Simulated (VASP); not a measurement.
Calculation: revPBE GGA, VASP's PBE PAW potentials (set 64) (plane waves; VASP).

VASP input:

### INCAR
```
SIGMA = 0.1
IBRION = 2
NSW = 60   ! most ionic steps
ENCUT = 520   ! plane-wave cut-off (eV)
PREC = Accurate
ALGO = Normal   ! blocked Davidson
EDIFF = 1E-6   ! SCF stop (eV)
LWAVE = .False.
ISMEAR = 1   ! Methfessel-Paxton
NELM = 100
LCHARG = .False.
LMAXMIX = 6
LREAL = .False.   ! projection in real space or not
SYSTEM = IrO2
GGA = RE
ISIF = 3
EDIFFG = -0.02   ! ionic stop
LASPH = .True.
```

KPOINTS:
```
Automatic mesh
0
Gamma
6 6 9
0 0 0
```

POSCAR:
```
IrO2
1
    4.5658050958    -0.0000000000     0.0000000000
    0.0000000000     4.5658050958     0.0000000000
    0.0000000000     0.0000000000     3.1968556453
Ir O
2 4
Direct
  0.0000000000   0.0000000000   0.0000000000
  0.5000000000   0.5000000000   0.5000000000
  0.3083253143   0.3083253143   0.0000000000
  0.8083253143   0.1916746857   0.5000000000
  0.1916746857   0.8083253143   0.5000000000
  0.6916746857   0.6916746857   0.0000000000
```

POTCAR, in this order: Ir O (PBE.64 set). Program: vasp_std.

The resulting files:

### OSZICAR
```
       N       E                     dE             d eps       ncg     rms          rms(c)
DAV:   1     0.475270427786E+03    0.47527E+03   -0.21561E+04  2500   0.166E+03
DAV:   2     0.122479663000E+02   -0.46302E+03   -0.45402E+03  2547   0.474E+02
DAV:   3    -0.454143727289E+02   -0.57662E+02   -0.56424E+02  3773   0.160E+02
DAV:   4    -0.475806745642E+02   -0.21663E+01   -0.21442E+01  3068   0.301E+01
DAV:   5    -0.476461643227E+02   -0.65490E-01   -0.65358E-01  3411   0.539E+00    0.457E+01
DAV:   6    -0.406393825497E+02    0.70068E+01   -0.54040E+01  3766   0.639E+01    0.222E+01
DAV:   7    -0.398303533814E+02    0.80903E+00   -0.70662E+00  3779   0.315E+01    0.140E+01
DAV:   8    -0.397450193073E+02    0.85334E-01   -0.71463E-01  3939   0.908E+00    0.114E+00
DAV:   9    -0.397416203280E+02    0.33990E-02   -0.30609E-02  3082   0.141E+00    0.531E-01
DAV:  10    -0.397394057262E+02    0.22146E-02   -0.83235E-03  3372   0.111E+00    0.147E-01
DAV:  11    -0.397394093114E+02   -0.35852E-05   -0.16976E-03  2975   0.288E-01    0.668E-02
DAV:  12    -0.397394463313E+02   -0.37020E-04   -0.98587E-05  3275   0.123E-01    0.315E-02
DAV:  13    -0.397394479915E+02   -0.16602E-05   -0.30371E-05  3084   0.390E-02    0.495E-03
DAV:  14    -0.397394485486E+02   -0.55712E-06   -0.20673E-06  2137   0.108E-02
   1 F= -.39739449E+02 E0= -.39739836E+02  d E =-.397394E+02
       N       E                     dE             d eps       ncg     rms          rms(c)
DAV:   1    -0.397397607606E+02   -0.31277E-03   -0.68393E-02  2531   0.221E+00    0.240E-01
DAV:   2    -0.397394954227E+02    0.26534E-03   -0.22472E-03  3261   0.380E-01    0.154E-01
DAV:   3    -0.397393995597E+02    0.95863E-04   -0.36557E-04  3392   0.198E-01    0.595E-02
DAV:   4    -0.397393968893E+02    0.26704E-05   -0.15700E-05  3602   0.379E-02    0.281E-02
DAV:   5    -0.397393951930E+02    0.16963E-05   -0.17977E-06  2272   0.173E-02    0.484E-03
DAV:   6    -0.397393949005E+02    0.29249E-06   -0.58117E-07  1489   0.952E-03
   2 F= -.39739395E+02 E0= -.39739792E+02  d E =0.536481E-04
       N       E                     dE             d eps       ncg     rms          rms(c)
DAV:   1    -0.397396312170E+02   -0.23602E-03   -0.23156E-02  2524   0.128E+00    0.140E-01
DAV:   2    -0.397395430750E+02    0.88142E-04   -0.76258E-04  3220   0.221E-01    0.899E-02
DAV:   3    -0.397395123128E+02    0.30762E-04   -0.12337E-04  3376   0.115E-01    0.344E-02
DAV:   4    -0.397395125477E+02   -0.23483E-06   -0.53548E-06  2985   0.224E-02
   3 F= -.39739513E+02 E0= -.39739904E+02  d E =-.639990E-04
```

### OUTCAR
```
------------------------ aborting loop because EDIFF is reached ----------------------------------------
  FORCE on cell =-STRESS in cart. coord.  units (eV):
  Direction    XX          YY          ZZ          XY          YZ          ZX
  --------------------------------------------------------------------------------------
  Total        0.0065310      0.0065310     -0.0478521     -0.0000000      0.0000000      0.0000000
  in kB        0.1569060      0.1569060     -1.1496461     -0.0000000      0.0000000      0.0000000
  external PRESSURE =      -0.2786113 kB  Pullay stress =       0.0000000 kB
  volume of cell :       66.69
      direct lattice vectors                 reciprocal lattice vectors
     4.566442159 -0.000000000  0.000000000     0.218988868  0.000000000  0.000000000
    -0.000000000  4.566442159  0.000000000     0.000000000  0.218988868  0.000000000
     0.000000000  0.000000000  3.198095470     0.000000000  0.000000000  0.312686100
  FREE ENERGIE OF THE ION-ELECTRON SYSTEM (eV)
  ---------------------------------------------------
  free  energy   TOTEN  =       -39.7395125477 eV

  energy  without entropy=      -39.7406871035  energy(sigma->0) =      -39.73990407

 reached required accuracy - stopping structural energy minimisation
```
(Selected blocks of OUTCAR.)

**CONTCAR**
```
IrO2
   1.00000000000000
     4.5664421585767201   -0.0000000000000000    0.0000000000000000
    -0.0000000000000000    4.5664421585767201    0.0000000000000000
     0.0000000000000000    0.0000000000000000    3.1980954698714728
  Ir              O
     2     4
Direct
     0.0000000000000000    0.0000000000000000    0.0000000000000000
     0.5000000000000000    0.5000000000000000    0.5000000000000000
     0.3082328543466977    0.3082328543466977    0.0000000000000000
     0.8082328543466978    0.1917671456533023    0.5000000000000000
     0.1917671456533023    0.8082328543466978    0.5000000000000000
     0.6917671456533022    0.6917671456533022    0.0000000000000000
```

The compound is IrO2 in the rutile structure. This run relaxes it. Symmetry was kept, so distortions that lower it aren't found. The start is the result of an earlier pass.
